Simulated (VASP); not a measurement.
SnTe (rock salt): the formation energy from VASP (plane waves, PAW) at several levels of theory. The references are white (beta) tin and trigonal tellurium at the same level; no temperature or zero-point terms are added. Spin-orbit coupling is left out of the compound and the elements alike.

```tsv
level	formation energy (eV/atom)
LDA	-0.272
PBEsol	-0.278
r2SCAN	-0.324
```

The cell of the LDA run:

```
SnTe
1.0
    0.00000     3.11772     3.11772
    3.11772     0.00000     3.11772
    3.11772     3.11772     0.00000
Sn Te
1 1
Direct
  0.00000   0.00000   0.00000
  0.50000   0.50000   0.50000
```

Only levels that ran to the end are used. Left out are those held back, those with too coarse a band path, GW runs whose mesh misses a band edge, hybrids' fits of cells that aren't cubic and levels without matching references; a question may draw on a part of the rest.
